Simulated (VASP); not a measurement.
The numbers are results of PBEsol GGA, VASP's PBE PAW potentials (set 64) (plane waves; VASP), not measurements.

The input files of a VASP run:

INCAR:
```
# general
SYSTEM  = TiSe2
PREC    = Accurate
ENCUT   = 500
LREAL   = .False.
LASPH   = .True.   # aspherical one-centre terms

# electronic loop
EDIFF   = 1E-6   # SCF stop (eV)
NELM    = 100
ALGO    = Normal   # blocked Davidson
LMAXMIX = 4   # l cut-off of mixed one-centre charges

# smearing
ISMEAR  = 1
SIGMA   = 0.1

# functional
GGA     = PS   # PBEsol

# ions
IBRION  = 2
NSW     = 40   # most ionic steps
ISIF    = 3
EDIFFG  = -0.02
PSTRESS = 300

# output
LWAVE   = .False.
LCHARG  = .False.
```

### KPOINTS
```
Automatic mesh
0
Gamma
11 11 6
0 0 0
```

File POSCAR:
```
TiSe2
1.0
  1.6169605001  -2.8006579930   0.0000000000
  1.6169605001   2.8006579930   0.0000000000
  0.0000000000   0.0000000000   5.4052902389
Ti Se
1 2
Cart
  0.0000000000   0.0000000000   0.0000000000
  1.6169605001   0.9335545314   1.5768345268
  1.6169605001  -0.9335545314   3.8284557121
```

POTCAR, in this order: Ti_sv Se (PBE.64 set). Program: vasp_std.

The resulting files:

File OSZICAR:
```
       N       E                     dE             d eps       ncg     rms          rms(c)
DAV:   1     0.201844112778E+03    0.20184E+03   -0.11824E+04  2688   0.152E+03
DAV:   2    -0.210966023175E+01   -0.20395E+03   -0.20189E+03  2944   0.389E+02
DAV:   3    -0.202014366064E+02   -0.18092E+02   -0.17599E+02  4104   0.102E+02
DAV:   4    -0.206931818584E+02   -0.49175E+00   -0.49154E+00  3232   0.171E+01
DAV:   5    -0.207102100168E+02   -0.17028E-01   -0.17027E-01  4216   0.273E+00    0.149E+01
DAV:   6    -0.197375261291E+02    0.97268E+00   -0.26553E+01  3520   0.426E+01    0.775E+00
DAV:   7    -0.189785776471E+02    0.75895E+00   -0.13245E+01  3600   0.258E+01    0.522E+00
DAV:   8    -0.188480573019E+02    0.13052E+00   -0.14443E+00  3360   0.104E+01    0.109E+00
DAV:   9    -0.188446959076E+02    0.33614E-02   -0.83840E-02  3416   0.288E+00    0.342E-01
DAV:  10    -0.188450586952E+02   -0.36279E-03   -0.43673E-03  3112   0.608E-01    0.892E-02
DAV:  11    -0.188451408912E+02   -0.82196E-04   -0.11300E-03  3680   0.286E-01    0.847E-02
DAV:  12    -0.188450949584E+02    0.45933E-04   -0.22161E-04  3464   0.115E-01    0.387E-02
DAV:  13    -0.188450962160E+02   -0.12576E-05   -0.52765E-05  3416   0.667E-02    0.755E-03
DAV:  14    -0.188450954343E+02    0.78170E-06   -0.10523E-06  1760   0.972E-03
   1 F= -.96782655E+01 E0= -.96782901E+01  d E =-.967827E+01
       N       E                     dE             d eps       ncg     rms          rms(c)
DAV:   1    -0.212809569750E+02   -0.24359E+01   -0.10794E+02  2768   0.134E+02    0.191E+01
DAV:   2    -0.181608651496E+02    0.31201E+01   -0.23316E+01  3424   0.597E+01    0.553E+00
DAV:   3    -0.175072385197E+02    0.65363E+00   -0.81628E+00  3312   0.205E+01    0.432E+00
DAV:   4    -0.172330530334E+02    0.27419E+00   -0.23578E+00  3304   0.155E+01    0.154E+00
DAV:   5    -0.172764397238E+02   -0.43387E-01   -0.20952E-01  3272   0.429E+00    0.691E-01
DAV:   6    -0.173001897180E+02   -0.23750E-01   -0.46414E-02  4392   0.109E+00    0.576E-01
DAV:   7    -0.173105963450E+02   -0.10407E-01   -0.13504E-02  3376   0.878E-01    0.115E-01
DAV:   8    -0.173122150106E+02   -0.16187E-02   -0.72915E-03  4176   0.386E-01    0.135E-01
DAV:   9    -0.173123369301E+02   -0.12192E-03   -0.25732E-04  2856   0.153E-01    0.510E-02
DAV:  10    -0.173123375572E+02   -0.62714E-06   -0.12826E-04  3616   0.106E-01    0.976E-03
DAV:  11    -0.173123368595E+02    0.69770E-06   -0.31417E-06  2464   0.195E-02
   2 F= -.94374901E+01 E0= -.94376090E+01  d E =0.240775E+00
       N       E                     dE             d eps       ncg     rms          rms(c)
DAV:   1    -0.204959141596E+02   -0.31836E+01   -0.50555E+01  2752   0.101E+02    0.148E+01
DAV:   2    -0.202207630156E+02    0.27515E+00   -0.46741E+01  3352   0.633E+01    0.665E+00
DAV:   3    -0.185026628904E+02    0.17181E+01   -0.97474E+00  3560   0.240E+01    0.201E+00
DAV:   4    -0.184541345843E+02    0.48528E-01   -0.68011E-01  3312   0.509E+00    0.694E-01
DAV:   5    -0.184628372895E+02   -0.87027E-02   -0.31391E-01  3904   0.394E+00    0.861E-01
DAV:   6    -0.184714799818E+02   -0.86427E-02   -0.56433E-02  3816   0.209E+00    0.281E-01
DAV:   7    -0.184769751690E+02   -0.54952E-02   -0.18687E-02  3640   0.109E+00    0.407E-01
DAV:   8    -0.184765860172E+02    0.38915E-03   -0.15388E-02  3720   0.101E+00    0.222E-02
DAV:   9    -0.184766110595E+02   -0.25042E-04   -0.28439E-04  3200   0.140E-01    0.227E-02
DAV:  10    -0.184766182580E+02   -0.71985E-05   -0.85644E-05  3672   0.720E-02    0.238E-02
DAV:  11    -0.184766098730E+02    0.83850E-05   -0.73478E-05  3528   0.752E-02    0.248E-03
DAV:  12    -0.184766099525E+02   -0.79518E-07   -0.68268E-07  1504   0.778E-03
   3 F= -.97589942E+01 E0= -.97590603E+01  d E =-.807287E-01
       N       E                     dE             d eps       ncg     rms          rms(c)
DAV:   1    -0.184632801150E+02    0.13330E-01   -0.12251E-02  2784   0.148E+00    0.210E-01
DAV:   2    -0.184630276201E+02    0.25249E-03   -0.61143E-03  3256   0.780E-01    0.832E-02
DAV:   3    -0.184628249245E+02    0.20270E-03   -0.21790E-03  3360   0.331E-01    0.468E-02
DAV:   4    -0.184627943159E+02    0.30609E-04   -0.22832E-04  2992   0.147E-01    0.117E-02
DAV:   5    -0.184628009075E+02   -0.65916E-05   -0.27173E-05  3496   0.359E-02    0.854E-03
DAV:   6    -0.184628037391E+02   -0.28316E-05   -0.44816E-06  3256   0.110E-02    0.642E-03
DAV:   7    -0.184628062548E+02   -0.25156E-05   -0.38054E-06  3256   0.141E-02    0.208E-03
DAV:   8    -0.184628060771E+02    0.17763E-06   -0.72104E-07  1472   0.644E-03
   4 F= -.97590858E+01 E0= -.97591534E+01  d E =-.808203E-01
       N       E                     dE             d eps       ncg     rms          rms(c)
DAV:   1    -0.184134911452E+02    0.49315E-01   -0.15542E+00  2752   0.125E+01    0.115E+00
DAV:   2    -0.184047619852E+02    0.87292E-02   -0.20375E-01  3000   0.470E+00    0.606E-01
DAV:   3    -0.183995001375E+02    0.52618E-02   -0.60097E-02  3456   0.166E+00    0.378E-01
DAV:   4    -0.183975213761E+02    0.19788E-02   -0.14728E-02  3848   0.116E+00    0.184E-01
DAV:   5    -0.183976568196E+02   -0.13544E-03   -0.10926E-03  3168   0.338E-01    0.796E-02
DAV:   6    -0.183977507467E+02   -0.93927E-04   -0.35122E-04  4248   0.102E-01    0.305E-02
DAV:   7    -0.183977585779E+02   -0.78313E-05   -0.24989E-05  2896   0.367E-02    0.114E-02
DAV:   8    -0.183977599841E+02   -0.14062E-05   -0.51502E-06  3360   0.200E-02    0.255E-03
DAV:   9    -0.183977602108E+02   -0.22672E-06   -0.29488E-07  1416   0.513E-03
   5 F= -.97769475E+01 E0= -.97771263E+01  d E =-.178617E-01
       N       E                     dE             d eps       ncg     rms          rms(c)
DAV:   1    -0.183779737282E+02    0.19786E-01   -0.10714E-01  2760   0.328E+00    0.303E-01
DAV:   2    -0.183774028951E+02    0.57083E-03   -0.14707E-02  3032   0.126E+00    0.164E-01
DAV:   3    -0.183770057619E+02    0.39713E-03   -0.43917E-03  3448   0.449E-01    0.102E-01
DAV:   4    -0.183768664741E+02    0.13929E-03   -0.98609E-04  3808   0.301E-01    0.480E-02
DAV:   5    -0.183768773591E+02   -0.10885E-04   -0.73969E-05  3200   0.858E-02    0.213E-02
DAV:   6    -0.183768842382E+02   -0.68791E-05   -0.25386E-05  4264   0.271E-02    0.783E-03
DAV:   7    -0.183768848861E+02   -0.64792E-06   -0.14672E-06  1744   0.939E-03
   6 F= -.97777194E+01 E0= -.97779157E+01  d E =-.186336E-01
```

### OUTCAR
```
------------------------ aborting loop because EDIFF is reached ----------------------------------------
  FORCE on cell =-STRESS in cart. coord.  units (eV):
  Direction    XX          YY          ZZ          XY          YZ          ZX
  --------------------------------------------------------------------------------------
  Total        8.6296311      8.6296333      8.5718186      0.0000000      0.0000000      0.0000000
  in kB      301.0628560    301.0629326    299.0459458      0.0000000      0.0000000      0.0000000
  external PRESSURE =       0.3905781 kB  Pullay stress =     300.0000000 kB
  volume of cell :       45.92
      direct lattice vectors                 reciprocal lattice vectors
     1.577487195 -2.732288318 -0.000000000     0.316959784 -0.182996793  0.000000000
     1.577487195  2.732288318  0.000000000     0.316959784  0.182996793 -0.000000000
     0.000000000  0.000000000  5.327497704    -0.000000000 -0.000000000  0.187705384
  FREE ENERGIE OF THE ION-ELECTRON SYSTEM (eV)
  ---------------------------------------------------
  free  energy   TOTEN  =       -18.3768848861 eV

  energy  without entropy=      -18.3774736660  energy(sigma->0) =      -18.37708115
  enthalpy is  TOTEN    =        -9.7777193916 eV   P V=        8.5991654945

 reached required accuracy - stopping structural energy minimisation
```
(Selected blocks of OUTCAR.)

**CONTCAR**
```
TiSe2
   1.00000000000000
     1.5774871954063321   -2.7322883181923925   -0.0000000000000000
     1.5774871954063321    2.7322883181923925    0.0000000000000000
     0.0000000000000000    0.0000000000000000    5.3274977035407574
  Ti              Se
     1     2
Direct
     1.0000000000000000    1.0000000000000000    0.0000000000000000
     0.3333330000000032    0.6666669999999968    0.2973232414922041
     0.6666669999999968    0.3333330000000032    0.7026767585077960
```

Energy and stress use the plane-wave basis of the starting cell. Without a dispersion term in the relaxation, distances and binding between the weakly bound layers, chains or molecules are unreliable, and so is what depends on them.

The compound is TiSe2 in the 1T layered structure. This run relaxes it under an external pressure of 30 GPa. Symmetry was kept, so distortions that lower it aren't found.
